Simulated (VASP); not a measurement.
All values below come from r2SCAN meta-GGA, VASP's PBE PAW potentials (set 64) (plane waves; VASP). Each cell was relaxed at this level, without spin-orbit coupling.

### Question
Which of these comes out without a gap?
A) Li2S, Fm-3m (225)
B) BAs, F-43m (216)
C) Sr, Fm-3m (225)
D) PbSe, Fm-3m (225)

### Answer
C, Sr, Fm-3m (225). The others have gaps of 0.67 eV (PbSe, Fm-3m (225)), 1.38 eV (BAs, F-43m (216)), 3.86 eV (Li2S, Fm-3m (225)).
